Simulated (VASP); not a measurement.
# GaAs (P1) in VASP: a series of runs, part 2 of 2

VASP 6.6.1. Earlier steps stand in the parts before.

## (3) Single point, r2SCAN

Contents of POSCAR:

```
GaAs
1.0
    0.0000000000      5.6661701896      5.6661701896
    5.6661701896      0.0000000000      5.6661701896
    5.6661701896      5.6661701896      0.0000000000
Ga As
8 8
Direct
   -0.0129264561      0.0094348560     -0.0079864350
   -0.0024486557     -0.0316773930      0.5102374979
   -0.0181190286      0.5062475012      0.0213090140
    0.0146216928      0.5178797851      0.4822525460
    0.5057227200      0.0018947542     -0.0300280426
    0.4888439470     -0.0177973828      0.5194761014
    0.5019665673      0.5217623017     -0.0060024671
    0.4986013313      0.5119390881      0.5303718207
    0.1051152684      0.1336272958      0.1203837826
    0.1246438028      0.1092356882      0.6182288711
    0.1350901004      0.6326764605      0.1250254539
    0.1347429524      0.5867074918      0.6501334017
    0.6200537369      0.1290976048      0.1148807710
    0.6294729739      0.1296551243      0.5998047864
    0.6193702064      0.6368890943      0.1229719505
    0.6536018821      0.6237935646      0.6303030761
```

Contents of INCAR.step1:

```
ALGO = Normal
EDIFF = 1E-4
ENCUT = 520
GGA = PE
ISMEAR = -1
LASPH = True
LCHARG = False
LREAL = Auto
LWAVE = True
NBANDS = 86
NELM = 100
PREC = Accurate
SIGMA = 0.112
```

Contents of INCAR.step2:

```
ALGO = Normal
EDIFF = 1E-6
ENCUT = 520
ISIF = 2
ISMEAR = -1
ISTART = 1
LASPH = True
LCHARG = False
LMIXTAU = True
LREAL = Auto
LWAVE = False
METAGGA = R2SCAN
NBANDS = 86
NELM = 100
PREC = Accurate
SIGMA = 0.112
```

Contents of KPOINTS:

```
k-points
0
Gamma
  2 2 2
```

Potentials or basis: VASP PAW PBE potentials, release 64 (Ga_d, As).

Command:

```console
cat potpaw_PBE.64/Ga_d/POTCAR potpaw_PBE.64/As/POTCAR > POTCAR
cp INCAR.step1 INCAR
mpirun -np 1 vasp_std > vasp.out
cp INCAR.step2 INCAR
mpirun -np 1 vasp_std > vasp.out
```

OUTCAR:

```text
EDIFF = 1E-6
   ENCUT = 520
   ISIF = 2
   ISMEAR = -1
   ISTART = 1
   LASPH = True
   LREAL = Auto
   METAGGA = R2SCAN
   NELM = 100
   PREC = Accurate

 ion  position               nearest neighbor table
   1  0.987  0.009  0.992-  13 2.40   9 2.43  10 2.45  11 2.47
   2  0.998  0.968  0.510-  14 2.43  10 2.46  12 2.50   9 2.56
   3  0.982  0.506  0.021-  15 2.38   9 2.45  12 2.45  11 2.52
   4  0.015  0.518  0.482-  11 2.34  12 2.37  16 2.37  10 2.68
   5  0.506  0.002  0.970-  15 2.40  14 2.42  13 2.53   9 2.62
   6  0.489  0.982  0.519-  16 2.37  10 2.39  14 2.43  13 2.65
[... 8 lines left out ...]
  15  0.619  0.637  0.123-   7 2.37   3 2.38   5 2.40   8 2.67
  16  0.654  0.624  0.630-   6 2.37   4 2.37   7 2.39   8 2.41

  LATTYP: Found a face centered cubic cell.
 ALAT       =    11.3323403792

  Lattice vectors:

 A1 = (   0.0000000000,   5.6661701896,   5.6661701896)
 A2 = (   5.6661701896,   0.0000000000,   5.6661701896)
 A3 = (   5.6661701896,   5.6661701896,   0.0000000000)

[... 189 lines left out ...]
 fundamental gap:      0.5075574651
 Fermi energy:         4.1390029908

 k-point     1 :       0.0000    0.0000    0.0000
  band No.  band energies     occupation
      1     -12.0765      2.00000
      2     -12.0410      2.00000
      3     -12.0077      2.00000
      4     -11.9210      2.00000
      5     -11.9197      2.00000
      6     -11.9130      2.00000
[... 685 lines left out ...]
     83       8.6830      0.00000
     84       8.8016      0.00000
 [bands above 84 left out]

------------------------ aborting loop because EDIFF is reached ----------------------------------------

  FORCE on cell =-STRESS in cart. coord.  units (eV):
  Direction    XX          YY          ZZ          XY          YZ          ZX
  --------------------------------------------------------------------------------------
  -------------------------------------------------------------------------------------
  Total        2.2929020      2.4104657      2.0295293     -0.0008522      2.1972604     -1.4068443
  in kB       10.0971134     10.6148217      8.9373148     -0.0037526      9.6759423     -6.1952349
  external PRESSURE =       9.8830833 kB  Pullay stress =       0.0000000 kB

 VOLUME and BASIS-vectors are now :
 -----------------------------------------------------------------------------
  energy-cutoff  :      520.00
  volume of cell :      363.83
      direct lattice vectors                 reciprocal lattice vectors
     0.000000000  5.666170190  5.666170190    -0.088243025  0.088243025  0.088243025
     5.666170190  0.000000000  5.666170190     0.088243025 -0.088243025  0.088243025
     5.666170190  5.666170190  0.000000000     0.088243025  0.088243025 -0.088243025

 POSITION                                       TOTAL-FORCE (eV/Angst)
 -----------------------------------------------------------------------------------
      5.67438     11.21384      5.64639         0.016262     -0.012826      0.144204
      8.37777      8.54339     11.13898        -0.372198     -0.197105      0.703374
      2.98922      5.68425      8.43199        -0.401093      0.570301      0.128263
      5.66692      2.81537      3.01724        -0.984086      1.125382     -0.989205
      5.50676      8.36154      2.87625         1.296657     -0.161320      0.036005
      8.50877      5.71331      8.33520        -0.348724     -1.104330      1.245435
[... 8 lines left out ...]
      4.30550      4.20624      7.11818         1.121535      0.743661     -0.388146
      7.10593      7.27482      7.23794        -0.011989     -0.537141     -0.543353
 -----------------------------------------------------------------------------------
    total drift:                               -0.005660      0.019136      0.008941

  FREE ENERGIE OF THE ION-ELECTRON SYSTEM (eV)
  ---------------------------------------------------
  free  energy   TOTEN  =      -213.9224279879 eV

  energy  without entropy=     -213.8980892480  energy(sigma->0) =     -213.91025862
```

OUTCAR.step1:

```text
EDIFF = 1E-4
   ENCUT = 520
   GGA = PE
   ISMEAR = -1
   LASPH = True
   LREAL = Auto
   NELM = 100
[... 943 lines left out ...]
      5.50676      8.36154      2.87625         1.262531     -0.189504      0.013227
      8.50877      5.71331      8.33520        -0.346370     -1.048982      1.168485
[... 8 lines left out ...]
      4.30550      4.20624      7.11818         1.140138      0.769336     -0.444907
      7.10593      7.27482      7.23794        -0.041682     -0.425832     -0.472849
 -----------------------------------------------------------------------------------
    total drift:                               -0.015526      0.007081      0.008595

  FREE ENERGIE OF THE ION-ELECTRON SYSTEM (eV)
  ---------------------------------------------------
  free  energy   TOTEN  =       -63.5048409686 eV

  energy  without entropy=      -63.4470568198  energy(sigma->0) =      -63.47594889
```

OSZICAR.step1:

```text
N       E                     dE             d eps       ncg     rms          rms(c)
DAV:   1     0.156137455089E+04    0.15614E+04   -0.61686E+04  1480   0.239E+03
DAV:   2     0.282947045305E+03   -0.12784E+04   -0.12353E+04  1408   0.694E+02
DAV:   3    -0.344782933748E+02   -0.31743E+03   -0.29775E+03  1706   0.219E+02
DAV:   4    -0.632940488900E+02   -0.28816E+02   -0.28112E+02  1594   0.635E+01
DAV:   5    -0.650375316394E+02   -0.17435E+01   -0.17355E+01  1848   0.168E+01    0.851E+00
DAV:   6    -0.636309504181E+02    0.14066E+01   -0.27119E+00  1928   0.158E+01    0.484E+00
DAV:   7    -0.634952289886E+02    0.13572E+00   -0.18725E+00  1644   0.650E+00    0.171E+00
DAV:   8    -0.634981847997E+02   -0.29558E-02   -0.44016E-01  1554   0.940E+00    0.492E-01
DAV:   9    -0.635029795123E+02   -0.47947E-02   -0.74589E-02  1560   0.302E+00    0.185E-01
DAV:  10    -0.635036067335E+02   -0.62722E-03   -0.26236E-02  1944   0.149E+00    0.103E-01
DAV:  11    -0.635044048298E+02   -0.79810E-03   -0.67522E-03  1466   0.733E-01    0.623E-02
DAV:  12    -0.635047812692E+02   -0.37644E-03   -0.17619E-03  1736   0.306E-01    0.249E-02
DAV:  13    -0.635048409686E+02   -0.59699E-04   -0.29013E-04  1136   0.191E-01
   1 F= -.63504841E+02 E0= -.63475949E+02  d E =-.577841E-01
```

Wall time 39 min (1 thread of Oxide Virtual Turin-like, shared host); peak memory 0.59 GiB.

What came out:

| Item | Value |
| --- | --- |
| Free energy | -213.9224 eV |
| Pressure | 1.0 GPa |
| Largest force | 1.793 eV/Å |
| Band gap on the k mesh | 0.51 eV |

Forces in eV/Å, atoms in the order of the input:
```
Ga   0.016 -0.013  0.144
Ga  -0.372 -0.197  0.703
Ga  -0.401  0.570  0.128
Ga  -0.984  1.125 -0.989
Ga   1.297 -0.161  0.036
Ga  -0.349 -1.104  1.245
Ga  -0.789  0.928 -1.032
Ga  -1.492 -0.531  0.033
As  -0.291  1.165  0.174
As   0.648 -0.493  0.201
As  -0.344 -1.140  0.011
As   0.858 -0.216  0.813
As   0.504 -0.281 -0.583
As   0.590  0.141  0.046
As   1.122  0.744 -0.388
As  -0.012 -0.537 -0.543
```

Stress tensor (GPa, compression positive):
```
 1.01  0.00 -0.62
 0.00  1.06  0.97
-0.62  0.97  0.89
```

Levels at points of the mesh, in eV from the valence-band top:
```tsv
k point	band 70	band 71	band 72	band 73	band 74	band 75
(0.00, 0.00, 0.00)	-0.24	-0.18	0.00	0.51	0.87	1.05
(0.50, 0.00, 0.00)	-0.86	-0.69	-0.66	1.53	1.56	1.92
(0.00, 0.50, 0.00)	-1.09	-0.62	-0.46	1.00	1.68	1.84
(0.00, 0.00, 0.50)	-0.88	-0.69	-0.62	1.17	1.52	1.75
(0.50, 0.50, 0.50)	-0.88	-0.69	-0.62	1.38	1.62	1.97
(0.50, 0.50, 0.00)	-1.38	-1.27	-1.12	1.91	1.94	2.66
(0.00, 0.50, 0.50)	-1.29	-1.23	-1.12	1.78	1.89	2.64
(0.50, 0.00, 0.50)	-1.25	-1.21	-1.20	1.76	2.05	2.49
```

Caveat: the k points lie up to 0.48 Å⁻¹ apart; semilocal functionals underestimate gaps, and a narrow one can read as zero; the PAW data sets were made with another functional, which shifts forces and pressure a little.
